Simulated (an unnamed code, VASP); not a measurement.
# Cross-check of InCu2BS4 between VASP and the unnamed code, part 2 of 2

One calculation is typed for both programs; each brings its own data sets. How far apart do they land? The cell is invented: As first built, before any earlier steps moved the atoms or strained the cell (in the runner's words): In for Al, B for Ga in the AlGaCu2S4 structure of space group I-4. It may not be a known or stable phase. The cell is taken from a series of runs on this material, whose earlier steps may have relaxed, scaled, displaced or heated it; both programs get it as it stands.

VASP 6.6.1 and the unnamed code.

So far: The structure; the unnamed code: single point, PBEsol, pair 1; VASP: single point, PBEsol, pair 1; Comparison.

## 5. VASP: single point, PBE

Level of this step: PBE, no spin polarisation; plane waves and PAW (In_d, B, Cu, S); invented cell (VASP).

A single point takes one fixed geometry, so differences don't come from the geometry; what else differs is listed under the comparison.

INCAR

```
SYSTEM = InCu2BS4
PREC = Accurate
ENCUT = 520
EDIFF = 1E-06
NELM = 120
ISMEAR = 0
SIGMA = 0.01
LREAL = .FALSE.
ALGO = Normal
GGA = PE
NBANDS = 39
LASPH = .TRUE.
LORBIT = 11
LWAVE = .FALSE.
LCHARG = .FALSE.
ISIF = 2
GGA_COMPAT = .FALSE.
EFERMI = MIDGAP
KPAR = 2
```

POSCAR

```
InCu2BS4
1.0
    6.2872348660      0.0000000000      0.0000000000
    2.0478125570      5.9443911380      0.0000000000
    2.1197111550     -2.9721955690      3.6506330790
In B Cu S
1 1 2 4
Direct
    0.5000000000      0.5000000000      0.0000000000
    0.2500000000      0.2500000000      0.5000000000
    0.7500000000      0.7500000000      0.5000000000
    0.0000000000      0.0000000000      0.0000000000
    0.1179671328      0.5937443253      0.5354371101
    0.5937443253      0.1179671328      0.4645628899
    0.9416927848      0.3465957571      0.9403400824
    0.3465957571      0.9416927848      0.0596599176
```

KPOINTS

```
Automatic mesh
0
Gamma
6 6 6
0 0 0
```

The projector-augmented-wave data sets are In_d, B, Cu and S (PBE family, release 64).

The run is started by

```sh
$ mpirun -np 2 vasp_std
```

Numbers of over 12 decimals in the logs are rounded to 6 here.

What it wrote:

```text
[banner, memory and clock lines left out]
running    2 mpi-ranks, on    1 nodes
[...]
LDA part: xc-table for (Slater+PW92), standard interpolation
 POSCAR, INCAR and KPOINTS ok, starting setup
[...]
entering main loop
       N       E                     dE             d eps       ncg     rms          rms(c)
DAV:   1     0.620784854970E+03    0.62078E+03   -0.27310E+04  2816   0.191E+03
DAV:   2     0.613509560855E+02   -0.55943E+03   -0.53614E+03  2829   0.461E+02
DAV:   3    -0.321524862338E+02   -0.93503E+02   -0.90475E+02  3785   0.199E+02
DAV:   4    -0.386952596820E+02   -0.65428E+01   -0.64760E+01  4241   0.528E+01
[...]
DAV:  14    -0.362799509439E+02   -0.20467E-05   -0.38951E-04  4472   0.395E-01    0.254E-02
DAV:  15    -0.362799514323E+02   -0.48843E-06   -0.86687E-05  4464   0.169E-01    0.144E-02
DAV:  16    -0.362799516159E+02   -0.18360E-06   -0.41820E-06  2904   0.216E-02
   1 F= -.36279952E+02 E0= -.36279952E+02  d E =0.000000E+00
```

From OUTCAR (step 5):

```text
  Total        3.4671762      3.4929503      3.5196293     -0.0374085     -0.0000002     -0.0000002
  in kB       40.7147012     41.0173634     41.3306520     -0.4392840     -0.0000029     -0.0000020
  external PRESSURE =      41.0209055 kB  Pullay stress =       0.0000000 kB

 POSITION                                       TOTAL-FORCE (eV/Angst)
 -----------------------------------------------------------------------------------
      4.16752      2.97220      0.00000         0.000000      0.000000      0.000000
      3.14362      0.00000      1.82532         0.000000      0.000000      0.000000
      7.31114      2.97220      1.82532         0.000000      0.000000      0.000000
      0.00000      0.00000      0.00000         0.000000      0.000000      0.000000
      3.09254      1.93802      1.95468         0.030082     -0.162595     -0.057982
      4.95932     -0.67953      1.69595        -0.143930      0.081401      0.057982
      8.62366     -0.73457      3.43284         0.023257      0.087803     -0.149845
      4.23400      5.42047      0.21780         0.090591     -0.006609      0.149845
 -----------------------------------------------------------------------------------
    total drift:                               -0.000011     -0.000007      0.000001

  FREE ENERGIE OF THE ION-ELECTRON SYSTEM (eV)
  ---------------------------------------------------
  free  energy   TOTEN  =       -36.2799516159 eV

  energy  without entropy=      -36.2799516159  energy(sigma->0) =      -36.27995162

[... 2 parts as in an earlier step ...]

[... 1 further part left out ...]
[key lines of the parts left out:]
E-fermi :   6.7049
```

The run ends at a pressure of 4.10 GPa, with forces up to 0.18 eV/Å.

## 6. The unnamed code: single point, PBE

The same cell, functional and mesh now go to the unnamed code, which takes its cutoff from its data sets.

The cell is taken from a series of runs on this material, whose earlier steps may have relaxed, scaled, displaced or heated it; both programs get it as it stands.

input.yaml

```yaml
crystal:
  lattice:
    - [6.287234866, 0.0, 0.0]
    - [2.047812557, 5.944391138, 0.0]
    - [2.119711155, -2.972195569, 3.650633079]
  atoms:
    - { symbol: In, position: [0.5, 0.5, 0.0] }
    - { symbol: B, position: [0.25, 0.25, 0.5] }
    - { symbol: Cu, position: [0.75, 0.75, 0.5] }
    - { symbol: Cu, position: [0.0, 0.0, 0.0] }
    - { symbol: S, position: [0.1179671328, 0.5937443253, 0.5354371101] }
    - { symbol: S, position: [0.5937443253, 0.1179671328, 0.4645628899] }
    - { symbol: S, position: [0.9416927848, 0.3465957571, 0.9403400824] }
    - { symbol: S, position: [0.3465957571, 0.9416927848, 0.0596599175] }
kpoints:
  mp_grid: { grid: [6, 6, 6] }
scf:
  occupations: { method: fixed }
hamiltonian:
  xc: pbe
output:
  eigenvalues: true
  transmission:
    leads: [[0, 0]]
    kpoints: [[0.0, 0.0], [0.5, 0.0]]
    e_range: [-1.0, 2.26]
    de: 0.05
```

The run is started by

```sh
$ dft run input.yaml --threads 2 --pin off --max-ram 4096MiB --backend cpu --events-out ev --progress --plain --runs-dir out
```

What it wrote:

```text
[...]
Crystal: 8 atoms, lattice volume = 136.438 Å³
Basis set: ecut = 420 eV, 2681 PW (Γ)
Bands: 47, of which v1, the nominal top of the filled ones, is band 39 counted from 1 (38 counted from 0)
Symmetry: 4 space group operations
[...]
k-points: 36 of 216 (time reversal used)
[...]
k-point 2: bands = [... 35 lower, 7.9265, 8.2087, 8.5029, 8.7824, 11.2699, 11.6072, 12.6664, 13.0647, ... 4 higher]
  k-point 35: bands = [... 35 lower, 7.8415, 8.1728, 8.1728, 8.2310, 10.9976, 11.6302, 11.6302, 12.0284, ... 4 higher]
--- Transmission ---
  basis      : 333 plane waves across, 5 finite elements along
  points     : 2, as listed
[...]
channels       : 0.000000e0 a spin
[...]
slowest decay  : 0.1227 /Å at (0.0000, 0.0000)
[key lines of the parts left out:]
SCF converged after 9 iterations
Free energy (F): -22615.423727 eV
Fermi energy:    9.072236 eV
```

Elapsed: 74 s, on 2 threads of Intel Xeon Platinum 8488C (Sapphire Rapids), shared host; peak memory 1.4 GiB.

## 7. Comparison

What differs besides the data sets and the points named for the pairs above, as far as they apply: the data sets hold 78 valence electrons in the unnamed code (on its default PAW (the set named soft_2) files) and 62 in VASP. Total energies have different zeros and are not compared.

Compared:

```csv
quantity,unnamed code,VASP,difference
gap on the k mesh (eV),1.263,1.287,-0.024
```

A gap on the mesh is an upper bound, since the band edges may lie between its points.

## 8. VASP: single point, PBEsol, pair 3

A single point takes one fixed geometry, so differences don't come from the geometry; what else differs is listed under the comparison.

INCAR: that of step 5 with these lines changed.

```diff
@@ -9,3 +9,3 @@
 ALGO = Normal
-GGA = PE
+GGA = PS
 NBANDS = 39
```

POSCAR

```
InCu2BS4
1.0
   -2.5813874059      2.5813874059      5.1188084926
    2.5813874059     -2.5813874059      5.1188084926
    2.5813874059      2.5813874059     -5.1188084926
In B Cu S
1 1 2 4
Direct
    0.5000000000      0.5000000000      0.0000000000
    0.7500000000      0.2500000000      0.5000000000
    0.2500000000      0.7500000000      0.5000000000
    0.0000000000      0.0000000000      0.0000000000
    0.6534042429      0.5937443253      0.5354371101
    0.0583072152      0.1179671328      0.4645628899
    0.8820328672      0.3465957571      0.9403400824
    0.4062556747      0.9416927848      0.0596599176
```

KPOINTS is that of step 5.

The run is started by

```sh
$ mpirun -np 2 vasp_std
```

What it wrote:

```text
[banner, memory and clock lines left out]
running    2 mpi-ranks, on    1 nodes
[...]
[... a notice as in an earlier step ...]

 LDA part: xc-table for (Slater+PW92), standard interpolation
 POSCAR, INCAR and KPOINTS ok, starting setup
[...]
entering main loop
       N       E                     dE             d eps       ncg     rms          rms(c)
DAV:   1     0.615415579456E+03    0.61542E+03   -0.27137E+04  2816   0.191E+03
DAV:   2     0.569263835767E+02   -0.55849E+03   -0.53503E+03  2850   0.461E+02
DAV:   3    -0.355419488635E+02   -0.92468E+02   -0.89379E+02  3707   0.198E+02
DAV:   4    -0.422442969570E+02   -0.67023E+01   -0.66300E+01  4312   0.532E+01
[...]
DAV:  14    -0.396428191003E+02   -0.13491E-04   -0.22494E-04  4456   0.154E-01    0.260E-02
DAV:  15    -0.396428194212E+02   -0.32096E-06   -0.19911E-05  3912   0.676E-02    0.545E-03
DAV:  16    -0.396428198210E+02   -0.39978E-06   -0.17159E-06  2241   0.166E-02
   1 F= -.39642820E+02 E0= -.39642820E+02  d E =0.000000E+00
```

Parts of OUTCAR (step 8):

```text
  Total        0.1722831      0.1722831      0.1320159     -0.0000003     -0.0000000      0.0000000
  in kB        2.0231028      2.0231028      1.5502493     -0.0000034     -0.0000000      0.0000000
  external PRESSURE =       1.8654850 kB  Pullay stress =       0.0000000 kB

 POSITION                                       TOTAL-FORCE (eV/Angst)
 -----------------------------------------------------------------------------------
      0.00000      0.00000      5.11881        -0.000000      0.000000     -0.000000
      0.00000      2.58139      2.55940        -0.000000      0.000000     -0.000000
      2.58139      0.00000      2.55940        -0.000000      0.000000     -0.000000
      0.00000      0.00000      0.00000        -0.000000      0.000000     -0.000000
      1.22817      1.53618      3.64311        -0.036838      0.007259     -0.010730
      1.35322      1.04521     -1.47569         0.036838     -0.007259     -0.010730
      1.04521      3.80955      1.47569        -0.007259     -0.036838      0.010730
      1.53618     -1.22817      6.59450         0.007259      0.036838      0.010730
 -----------------------------------------------------------------------------------
    total drift:                               -0.000003     -0.000002     -0.000003

  FREE ENERGIE OF THE ION-ELECTRON SYSTEM (eV)
  ---------------------------------------------------
  free  energy   TOTEN  =       -39.6428198210 eV

  energy  without entropy=      -39.6428198210  energy(sigma->0) =      -39.64281982

[... 1 part as in an earlier step ...]

[... 2 further parts left out ...]
[key lines of the parts left out:]
E-fermi :   6.5508
```

The run ends at a pressure of 0.19 GPa, with forces up to 0.039 eV/Å.

## 9. The unnamed code: single point, PBEsol, pair 3

The same cell, functional and mesh now go to the unnamed code, which takes its cutoff from its data sets.

The cell is taken from a series of runs on this material, whose earlier steps may have relaxed, scaled, displaced or heated it; both programs get it as it stands.

input.yaml

```yaml
crystal:
  lattice:
    - [-2.5813874059, 2.5813874059, 5.1188084926]
    - [2.5813874059, -2.5813874059, 5.1188084926]
    - [2.5813874059, 2.5813874059, -5.1188084926]
  atoms:
    - { symbol: In, position: [0.5, 0.5, 0.0] }
    - { symbol: B, position: [0.75, 0.25, 0.5] }
    - { symbol: Cu, position: [0.25, 0.75, 0.5] }
    - { symbol: Cu, position: [0.0, 0.0, 0.0] }
    - { symbol: S, position: [0.6534042429, 0.5937443253, 0.5354371101] }
    - { symbol: S, position: [0.0583072152, 0.1179671328, 0.4645628899] }
    - { symbol: S, position: [0.8820328672, 0.3465957571, 0.9403400825] }
    - { symbol: S, position: [0.4062556747, 0.9416927848, 0.0596599175] }
kpoints:
  mp_grid: { grid: [6, 6, 6] }
  band_path: { path: [VBM, CBM], npoints: 30 }
scf:
  occupations: { method: fixed }
hamiltonian:
  xc: pbesol
output:
  eigenvalues: true
  write_potential: true
  write_density: true
  volumetric_format: npy
```

The run is started by

```sh
$ dft run input.yaml --threads 2 --pin off --max-ram 4096MiB --backend cpu --events-out ev --progress --plain --runs-dir out
```

What it wrote:

```text
[...]
Crystal: 8 atoms, lattice volume = 136.438 Å³
Basis set: ecut = 420 eV, 2681 PW (Γ)
Bands: 47, of which v1, the nominal top of the filled ones, is band 39 counted from 1 (38 counted from 0)
Symmetry: 4 space group operations
[...]
k-points: 36 of 216 (time reversal used)
[...]
--- Band table (eV; the first three rows and the last of 36) ---
  k-point 0: bands = [... 35 lower, 7.3629, 8.8702, 8.9430, 8.9430, 10.1430, 11.0537, 11.8250, 12.8556, ... 4 higher]
  k-point 1: bands = [... 35 lower, 7.5836, 8.1555, 8.6805, 8.8342, 10.9505, 11.1862, 12.4418, 12.8907, ... 4 higher]
  k-point 2: bands = [... 35 lower, 7.7729, 8.0527, 8.3536, 8.6402, 11.1144, 11.4283, 12.4828, 12.8550, ... 4 higher]
  k-point 35: bands = [... 35 lower, 7.6810, 8.0187, 8.0187, 8.0636, 10.8201, 11.4127, 11.4127, 11.8273, ... 4 higher]
[key lines of the parts left out:]
SCF converged after 10 iterations
Free energy (F): -22398.671742 eV
Fermi energy:    8.942985 eV
```

Wall time 30 s (2 threads of Intel Xeon Platinum 8488C (Sapphire Rapids), shared host); peak memory 0.56 GiB.

## 10. Comparison

What differs besides the data sets and the points named for the pairs above, as far as they apply: the data sets hold 78 valence electrons in the unnamed code (on its default PAW (the set named soft_2) files) and 62 in VASP. Total energies have different zeros and are not compared.

Both answers:

| quantity | unnamed code | VASP | difference |
| --- | --- | --- | --- |
| gap on the k mesh (eV) | 1.200 | 1.221 | -0.021 |

A gap on the mesh is an upper bound, since the band edges may lie between its points.

## 11. Outcome

```yaml
difference_in_gap_on_the_k_mesh_single_point_pbesol_pair_1: -0.021 eV
difference_in_gap_on_the_k_mesh_single_point_pbe: -0.024 eV
difference_in_gap_on_the_k_mesh_single_point_pbesol_pair_3: -0.021 eV
```

The difference in gap on the k mesh is -0.024 eV (single point, PBE), within the 0.08 eV picked in this series as the mark of a large difference. The data sets hold unlike numbers of valence electrons (78 in the unnamed code and 62 in VASP), so part of the differences may come from the potentials. 1 further pair of this series is not shown here. Such differences can come from data sets, numerical settings and the points named under the comparisons, not from the functional's error against experiment.

[Lines on the potential files, build, host, timing and source positions are cut from VASP's logs without a mark.]

[Logs are printed without paths, hosts, clocks, repeated set-up lines and the standing remarks that a program may print on its own settings, such as how far it seeks lower states.]

[Hosts, paths, dates, database ids (printed as entryN), source tags and the programs' standing remarks are cut or masked in the printed files.]

[VASP runs that did not converge can be left out without a line of their own.]
